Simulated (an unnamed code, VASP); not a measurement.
# InS in two plane-wave programs, part 2 of 2

One calculation is typed for both programs; each brings its own data sets and cutoff. How far apart do they land? The cell is taken from a series of runs on this material, whose earlier steps may have relaxed, scaled, displaced or heated it; both programs get it as it stands.

VASP 6.6.1 and the unnamed code.

So far: The structure; VASP: zone-centre phonons, PBEsol.

### Step 2. VASP: zone-centre phonons, PBEsol (continued)

Level of this step: PBEsol; plane waves and PAW (In_d, S) (VASP).

Numbers of over 12 decimals in the logs are rounded to 6 here.

From OUTCAR (step 2):

```text
ion  position               nearest neighbor table
   1  0.331  0.662  0.368-   3 2.52   3 2.54   3 2.54   2 2.78
   2  0.331  0.662  0.285-   4 2.52   4 2.54   4 2.54   1 2.78
   3  0.669  0.338  0.402-   1 2.52   1 2.54   1 2.54
   4  0.669  0.338  0.251-   2 2.52   2 2.54   2 2.54

  LATTYP: Found a base centered orthorhombic cell.
 ALAT       =     3.9979692178
 B/A-ratio  =     1.6654334688
 C/A-ratio  =     8.4292795077

 Subroutine GETGRP returns: Found  4 space group operations
 (whereof  2 operations were pure point group operations)

The static configuration has the point symmetry C_1h.
 The point group associated with its full space group is C_2v.

 Found     25 irreducible k-points:

   k-points           NKPTS =     25   k-points in BZ     NKDIM =     25   number of bands    NBANDS=     25

   dimension x,y,z NGX =    30 NGY =   28 NGZ =  250
   dimension x,y,z NGXF=    60 NGYF=   56 NGZF=  500

   ENCUT  =  500.0 eV  36.75 Ry    6.06 a.u.   7.29  7.08 61.44*2*pi/ulx,y,z

   NELECT =      38.0000    total number of electrons

 k-points in reciprocal lattice and weights: Automatic mesh
   0.00000000  0.00000000  0.00000000       0.012
   0.11111111  0.00000000  0.00000000       0.049
   0.22222222  0.00000000  0.00000000       0.049
   0.33333333  0.00000000  0.00000000       0.049
   0.44444444  0.00000000  0.00000000       0.049
   0.00000000  0.11111111  0.00000000       0.025
   0.11111111  0.11111111  0.00000000       0.049
   0.22222222  0.11111111  0.00000000       0.049
   0.33333333  0.11111111  0.00000000       0.049
[...]
0.00000000  0.44444444  0.00000000       0.025
   0.11111111  0.44444444  0.00000000       0.025

 average (electrostatic) potential at core
       1-104.0694       2-104.0694       3 -94.5524       4 -94.5524

  Total       -1.8900261     -0.6162153     -0.0235206      0.0000000      0.0000000      0.0000000
  in kB       -6.7510650     -2.2010857     -0.0840144      0.0000000      0.0000000      0.0000000
  external PRESSURE =      -3.0120550 kB  Pullay stress =       0.0000000 kB

  energy-cutoff  :      500.00
  volume of cell :      448.55
      direct lattice vectors                 reciprocal lattice vectors
     3.997969218  0.000000000  0.000000000     0.250126988  0.150187319  0.000000000
    -1.998984609  3.329175871  0.000000000     0.000000000  0.300374639  0.000000000
     0.000000000  0.000000000 33.700000000     0.000000000  0.000000000  0.029673591

 POSITION                                       TOTAL-FORCE (eV/Angst)
 -----------------------------------------------------------------------------------
     -0.00000      2.20373     12.39092         0.000000      0.000302     -0.010968
     -0.00000      2.20373      9.60908         0.000000      0.000302      0.010968
      1.99898      1.12545     13.53286        -0.000000     -0.000302      0.008958
      1.99898      1.12545      8.46714        -0.000000     -0.000302     -0.008958
 -----------------------------------------------------------------------------------
    total drift:                               -0.000062     -0.001445     -0.000199

 Eigenvectors and eigenvalues of the dynamical matrix
 ----------------------------------------------------

   1 f  =    8.330572 THz    52.342531 2PiTHz  277.877988 cm-1    34.452464 meV
             X         Y         Z           dx          dy          dz
     -0.000000  2.203729 12.390918    -0.000000    0.050779    0.411556
     -0.000000  2.203729  9.609082     0.000000    0.050779   -0.411556
      1.998985  1.125447 13.532863     0.000000   -0.095292   -0.564767
      1.998985  1.125447  8.467137     0.000000   -0.095292    0.564767

   2 f  =    8.056535 THz    50.620700 2PiTHz  268.737068 cm-1    33.319135 meV
             X         Y         Z           dx          dy          dz
     -0.000000  2.203729 12.390918    -0.000000    0.059223    0.323933
     -0.000000  2.203729  9.609082    -0.000000   -0.059223    0.323933
      1.998985  1.125447 13.532863     0.000000   -0.122841   -0.613572
      1.998985  1.125447  8.467137     0.000000    0.122841   -0.613572

   3 f  =    7.337541 THz    46.103129 2PiTHz  244.754018 cm-1    30.345617 meV
             X         Y         Z           dx          dy          dz
     -0.000000  2.203729 12.390918    -0.000000   -0.327136    0.066371
     -0.000000  2.203729  9.609082    -0.000000   -0.327136   -0.066371
      1.998985  1.125447 13.532863     0.000000    0.617504   -0.085238
      1.998985  1.125447  8.467137     0.000000    0.617504    0.085238

   4 f  =    7.267400 THz    45.662419 2PiTHz  242.414360 cm-1    30.055537 meV
             X         Y         Z           dx          dy          dz
     -0.000000  2.203729 12.390918     0.000000    0.304016   -0.063439
     -0.000000  2.203729  9.609082     0.000000   -0.304016   -0.063439
      1.998985  1.125447 13.532863    -0.000000   -0.623680    0.120717
      1.998985  1.125447  8.467137    -0.000000    0.623680    0.120717

   5 f  =    7.263915 THz    45.640525 2PiTHz  242.298127 cm-1    30.041126 meV
             X         Y         Z           dx          dy          dz
     -0.000000  2.203729 12.390918     0.330173   -0.000000    0.000000
     -0.000000  2.203729  9.609082     0.330173    0.000000    0.000000
      1.998985  1.125447 13.532863    -0.625288    0.000000   -0.000000
      1.998985  1.125447  8.467137    -0.625288   -0.000000   -0.000000

   6 f  =    7.198955 THz    45.232368 2PiTHz  240.131292 cm-1    29.772472 meV
             X         Y         Z           dx          dy          dz
     -0.000000  2.203729 12.390918    -0.304434    0.000000   -0.000000
     -0.000000  2.203729  9.609082     0.304434   -0.000000   -0.000000
      1.998985  1.125447 13.532863     0.638216   -0.000000    0.000000
      1.998985  1.125447  8.467137    -0.638216    0.000000    0.000000

   7 f  =    3.998032 THz    25.120373 2PiTHz  133.359978 cm-1    16.534523 meV
             X         Y         Z           dx          dy          dz
     -0.000000  2.203729 12.390918    -0.000000   -0.001716   -0.571153
     -0.000000  2.203729  9.609082     0.000000   -0.001716    0.571153
      1.998985  1.125447 13.532863     0.000000    0.002938   -0.416860
      1.998985  1.125447  8.467137    -0.000000    0.002938    0.416860

   8 f  =    1.286990 THz     8.086398 2PiTHz   42.929375 cm-1     5.322562 meV
             X         Y         Z           dx          dy          dz
     -0.000000  2.203729 12.390918     0.000000    0.635647    0.004578
     -0.000000  2.203729  9.609082    -0.000000   -0.635647    0.004578
      1.998985  1.125447 13.532863     0.000000    0.309724    0.001761
      1.998985  1.125447  8.467137    -0.000000   -0.309724    0.001761

   9 f  =    1.273691 THz     8.002839 2PiTHz   42.485774 cm-1     5.267562 meV
             X         Y         Z           dx          dy          dz
     -0.000000  2.203729 12.390918    -0.638216    0.000000   -0.000000
     -0.000000  2.203729  9.609082     0.638216   -0.000000   -0.000000
      1.998985  1.125447 13.532863    -0.304434    0.000000   -0.000000
      1.998985  1.125447  8.467137     0.304434   -0.000000   -0.000000

  10 f/i=    0.002433 THz     0.015288 2PiTHz    0.081164 cm-1     0.010063 meV
             X         Y         Z           dx          dy          dz
     -0.000000  2.203729 12.390918     0.625288    0.000000   -0.000000
     -0.000000  2.203729  9.609082     0.625288    0.000000   -0.000000
      1.998985  1.125447 13.532863     0.330173    0.000000   -0.000000
      1.998985  1.125447  8.467137     0.330173    0.000000   -0.000000

  11 f/i=    0.008654 THz     0.054377 2PiTHz    0.288681 cm-1     0.035792 meV
             X         Y         Z           dx          dy          dz
     -0.000000  2.203729 12.390918    -0.000000    0.624820   -0.000266
     -0.000000  2.203729  9.609082    -0.000000    0.624820    0.000266
      1.998985  1.125447 13.532863    -0.000000    0.331058    0.000126
      1.998985  1.125447  8.467137    -0.000000    0.331058   -0.000126

  12 f/i=    0.009957 THz     0.062563 2PiTHz    0.332139 cm-1     0.041180 meV
             X         Y         Z           dx          dy          dz
     -0.000000  2.203729 12.390918    -0.000000    0.004490   -0.625318
     -0.000000  2.203729  9.609082    -0.000000   -0.004490   -0.625318
      1.998985  1.125447 13.532863    -0.000000    0.001905   -0.330082
      1.998985  1.125447  8.467137    -0.000000   -0.001905   -0.330082

 ELASTIC MODULI CONTR FROM IONIC RELAXATION (kBar)
 Direction    XX          YY          ZZ          XY          YZ          ZX
 --------------------------------------------------------------------------------
 XX         -86.0719    -37.3883    -61.7790     -0.0000      0.0000     -0.0000
 YY         -37.3883    -90.7403    -59.9886     -0.0000      0.0000      0.0000
 ZZ         -61.7790    -59.9886   -215.0765      0.0000      0.0000      0.0000
 XY          -0.0000     -0.0000      0.0000    -17.7483     -0.0000      0.0000
 YZ          -0.0000      0.0000      0.0000     -0.0000    -70.3175      0.0000
 ZX          -0.0000      0.0000      0.0000     -0.0000      0.0000    -84.1350
 --------------------------------------------------------------------------------
```

### Step 3. The unnamed code: zone-centre phonons, PBEsol

The unnamed code runs on its PAW soft_1 files.

The same cell, functional and mesh now go to the unnamed code, which takes its cutoff from its data sets.

input.yaml reads:

```yaml
crystal:
  lattice:
    - [3.9979692178, 0.0, 0.0]
    - [-1.9989846089, 3.3291758713, 0.0]
    - [0.0, 0.0, 33.7]
  atoms:
    - { symbol: In, position: [0.3309721124, 0.6619442248, 0.3676830263] }
    - { symbol: In, position: [0.3309721124, 0.6619442248, 0.2851359648] }
    - { symbol: S, position: [0.6690278876, 0.3380557752, 0.4015686213] }
    - { symbol: S, position: [0.6690278876, 0.3380557752, 0.2512503698] }
  periodic: [true, true, false]
kpoints:
  mp_grid: { grid: [9, 9, 1] }
hamiltonian:
  xc: pbesol
  pseudopotentials: { kind: paw, paw: { folder: soft_1 }, xc_functional: pbe }
scf:
  occupations: { method: fixed }
output:
  eigenvalues: true
phonons:
  method: dfpt
```

Started as:

```bash
> dft run input.yaml --threads 4 --pin off --max-ram 16384MiB --backend cpu --events-out ev --progress --plain --runs-dir out
```

Output:

```text
Warning: crystal.symmetry: narrowed to the stabiliser of the run's FFT grids — unitary ops 4 → 2. A phonons.method: dfpt run fills in the rows of the dynamical matrix that it does not solve by its symmetry operations, which is exact only for operations that map its FFT grids onto themselves: filled in by any other, the frequencies could depend on the order in which like atoms are typed, or, by more than the grids' own error, on where the crystal sits among the grids' points. Excluded: 2 operations. The run can therefore solve more perturbations, solve them on more k-points, or both, and cost more. [rest of the remark cut]
Engine: dft, aarch64-unknown-linux-gnu
Pseudopotentials: kind: paw
Pseudopotential: In, paw, valence charge 13, recommended cutoff 420 eV (normal), soft_1/In.paw
Pseudopotential: S, paw, valence charge 6, recommended cutoff 420 eV (normal), soft_1/S.paw
Functional definition: PBEsol
  exchange = pbesol_x
  correlation = pbesol_c
Crystal: 4 atoms, lattice volume = 448.545 Å³
Basis set: ecut = 420 eV, 8829 PW (Γ), exchange–correlation on 54×54×480 points (8 copies of the dense FFT grid, shifted against one another)
Bands: 23, of which v1, the nominal top of the filled ones, is band 19 counted from 1 (18 counted from 0)
Symmetry: 4 space group operations
k-points: 25 of 81 (irreducible under 2 space group operations, time reversal used)
Non-local potential: In, projectors of the file, l = 0: 2, l = 1: 2, l = 2: 2, l = 3: 1
Non-local potential: S, projectors of the file, l = 0: 2, l = 1: 2, l = 2: 1
PAW form: soft (Blöchl's): semilocal exchange-correlation on the pseudo side does not see the compensation charge
PAW frozen core: In, regenerated for the run's functional, and the local potential with it (the file was generated under x = pbe(κ = 0.804, μ = 0.219515), c = pbe(β = 0.066725))
PAW frozen core: S, regenerated for the run's functional, and the local potential with it (the file was generated under x = pbe(κ = 0.804, μ = 0.219515), c = pbe(β = 0.066725))
PAW one-centre angular grid: In, 590 points (default); XC on 64 Gauss nodes
PAW one-centre angular grid: S, 110 points (default); XC on 64 Gauss nodes
Initial density: superposition of atomic densities (neutral atoms: chi_scale 0, normalization atom)
Initial wavefunctions: pseudopotential atomic-orbital guess
Functional: x = pbesol(κ = 0.804, μ = 0.123457), c = pbesol(β = 0.046)
SCF iter   1: F=—  HF=-12823.520622 eV  |F-HF|=—  |Δ(HF+E_count)|=         —  Δρ=1.76e-2  dr2=2.75e0  ethr=3.10e-3  ⟨swp⟩=7.5  Hψ=3365  notcnv=0  defer=48
preconditioner: auto → Resta (q_TF=auto, 1.808 Å⁻¹)  ε∞=1.7  [insulator: Δε(μ)=1.757 eV  Ē_g=12.977 eV  n_scr=18 (ndim 8)  ℏωp=10.8 eV  f_vac=0.733  ε∞_Penn≈1.7  vacuum switching on, ρ_ref=1.2e-2 e/Å³]
SCF iter   2: F=—  HF=-12822.881461 eV  |F-HF|=—  |Δ(HF+E_count)|=   6.39e-1  Δρ=9.03e-3  dr2=6.94e-1  ethr=3.10e-3  ⟨swp⟩=5.0  Hψ=1694  notcnv=0  defer=49
SCF iter   3: F=—  HF=-12822.779859 eV  |F-HF|=—  |Δ(HF+E_count)|=   1.02e-1  Δρ=4.56e-3  dr2=1.11e-1  ethr=1.83e-3  ⟨swp⟩=4.5  Hψ=1283  notcnv=0  defer=50
SCF iter   4: F=—  HF=-12822.767293 eV  |F-HF|=—  |Δ(HF+E_count)|=   1.26e-2  Δρ=1.86e-3  dr2=1.49e-2  ethr=2.91e-4  ⟨swp⟩=3.5  Hψ=1265  notcnv=0  defer=50
SCF iter   5: F=—  HF=-12822.766103 eV  |F-HF|=—  |Δ(HF+E_count)|=   1.19e-3  Δρ=3.43e-4  dr2=6.91e-4  ethr=3.91e-5  ⟨swp⟩=3.0  Hψ=1075  notcnv=0  defer=50
SCF iter   6: F=—  HF=-12822.766152 eV  |F-HF|=—  |Δ(HF+E_count)|=   4.91e-5  Δρ=6.61e-5  dr2=1.84e-5  ethr=1.82e-6  ⟨swp⟩=3.0  Hψ=1477  notcnv=0  defer=50
SCF iter   7: F=—  HF=-12822.766160 eV  |F-HF|=—  |Δ(HF+E_count)|=   8.08e-6  Δρ=1.96e-5  dr2=4.44e-6  ethr=4.84e-8  ⟨swp⟩=3.4  Hψ=1232  notcnv=0  defer=50
SCF iter   8: F=—  HF=-12822.766161 eV  |F-HF|=—  |Δ(HF+E_count)|=   7.09e-7  Δρ=5.93e-6  dr2=3.36e-7  ethr=1.17e-8  ⟨swp⟩=3.2  Hψ=1102  notcnv=0  defer=47
SCF iter   9: F=—  HF=-12822.766197 eV  |F-HF|=—  |Δ(HF+E_count)|=   3.63e-5  Δρ=8.85e-7  dr2=6.28e-9  ethr=8.84e-10  ⟨swp⟩=3.0  Hψ=1354  notcnv=0  defer=48
SCF iter  10: F=-12822.766197 eV  HF=-12822.766197 eV  |F-HF|=9.09e-11  |Δ(HF+E_count)|=   1.19e-9  Δρ=1.14e-7  dr2=4.04e-11  ethr=1.00e-12  ⟨swp⟩=21.6  Hψ=7765  notcnv=0
SCF 1 converged in 10 iterations: F = -12822.766197 eV  dr2 = 4.04e-11
  greatest PAW one-centre occupation: 0.982 electrons in one spin orbital (limit 2), on the In atom at site 1 (counted from 0), in its partial waves of l = 2
DFPT response loops at Γ: preconditioner auto → none (the input reference at scf.mixing.eps_inf says where Resta's filter doesn't serve); β = 0.50; Broyden in place of MSR1
SCF converged after 10 iterations
Free energy (F): -12822.766197 eV
Harris-Foulkes:  -12822.766197 eV  (|F-HF|=9.09e-11)
Internal energy: -12822.766197 eV  (E = F + TS)
E sigma→0 (E₀):  -12822.766197 eV
Fermi energy:    -6.273103 eV
--- Per-component energies (eV) ---
  E_band       = -595.482118
  E_kinetic    = 646.335775
  E_local      = -63939.055135  (includes V_loc(G=0)·N_el)
  E_nonlocal   = 726.709108
  E_hartree    = 31443.578171
  E_xc         = -457.468587
  E_vxc        = -341.879592  (∫ρ·V_xc dr)
  E_paw        = -9461.190175  (= ΣΔE_a)
  E_vpaw       = -574.748672  (= ΣTr[D̂ρ^β])
  E_aug_tail   = 0.000268  (compensation charges beyond the density's cutoff)
  E_ewald      = 28217.728672
  E_core_change = 0.595706  (= ΣΔE_core)
  E_smearing   = -0.000000  (= −TS)
  E_closure    = -0.000000  (closes the sum)
  Σ components = -12822.766197   (vs F -12822.766197, Δ=0.00e0)
--- Band table (eV; the first three rows and the last of 25) ---
  k-point 0: bands = [... 15 lower, -7.2587, -7.1351, -7.0676, -6.3729, -4.7513, -3.3930, -1.1464, -0.8719]
  k-point 1: bands = [... 15 lower, -7.6107, -7.4871, -7.3942, -6.2897, -4.2207, -2.9232, -1.5048, -1.0168]
  k-point 2: bands = [... 15 lower, -8.1279, -7.8378, -7.7076, -6.2830, -3.6309, -3.1619, -1.4111, -1.1205]
  k-point 24: bands = [... 15 lower, -8.7955, -8.6276, -7.9529, -6.7114, -3.0825, -2.9122, -1.8761, -0.7509]
--- Phonons (Γ-DFPT): 12 representative perturbations + reference, on 25 of 81 k-points (Σ response iterations 45) ---
  ASR residual: 2.495e-5 → 0.000e0 eV/Å²; symmetrization residual: 1.354e-5 eV/Å²
  The last average, over the group as it would stand without the narrowing to the FFT grids, took up to 6.680e-6 eV/Å² of the zone centre's force constants
  ASR residual per site (eV/Å²): 2.46e-5 2.50e-5 1.70e-5 8.26e-6
  Γ frequencies (cm⁻¹): 0.00 0.00 0.00 41.65 42.77 133.54 241.15 243.35 243.46 245.69 268.85 277.20
  non-analytic LO–TO correction: not included (Born effective charges unavailable; polar crystals: no LO–TO splitting at Γ)
```

It took 1.7 min on 4 threads of Arm Neoverse V1, shared host; peak memory 1.5 GiB.

### Step 4. Differences

Known differences besides the potentials themselves: fixed occupations in the unnamed code, narrow Gaussian smearing in VASP; the unnamed code cuts the interaction across the vacuum, VASP repeats the sheet with a dipole correction; the cutoff is 420 eV in the unnamed code and 500 eV in VASP; the unnamed code makes its cores anew for this functional, VASP keeps those of its PBE data sets. Total energies have different zeros and are not compared.

Both answers:

```csv
quantity,unnamed code,VASP,difference
optical mode 1 (cm⁻¹),41.6,42.5,-0.8
optical mode 2 (cm⁻¹),42.8,42.9,-0.2
optical mode 3 (cm⁻¹),133.5,133.4,+0.13 %
optical mode 4 (cm⁻¹),241.2,240.1,+0.42 %
optical mode 5 to 6 (cm⁻¹),243.3,242.3,+0.43 %
optical mode 7 (cm⁻¹),245.7,244.8,+0.38 %
optical mode 8 (cm⁻¹),268.9,268.7,+0.04 %
optical mode 9 (cm⁻¹),277.2,277.9,-0.24 %
```

Modes are paired by rising frequency and degeneracy, not by their patterns, so a pair may still set unlike modes beside each other.

### Step 5. Outcome

```json
{"r.m.s. difference of the optical zone-centre modes, each program's sorted by frequency (zone-centre phonons, PBEsol)": "0.77 cm⁻¹"}
```

What this shows: The r.m.s. difference of the optical zone-centre modes, each program's sorted by frequency is 0.77 cm⁻¹ (zone-centre phonons, PBEsol). Such differences can come from data sets, numerical settings and the points named under the comparisons, not from the functional's error against experiment.

[Lines on the potential files, build, host, timing and source positions are cut from VASP's logs without a mark.]

[Logs are printed without paths, hosts, clocks, repeated set-up lines and the standing remarks that a program may print on its own settings, such as how far it seeks lower states.]

[Hosts, paths, dates, database ids (printed as entryN), source tags and the programs' standing remarks are cut or masked in the printed files.]
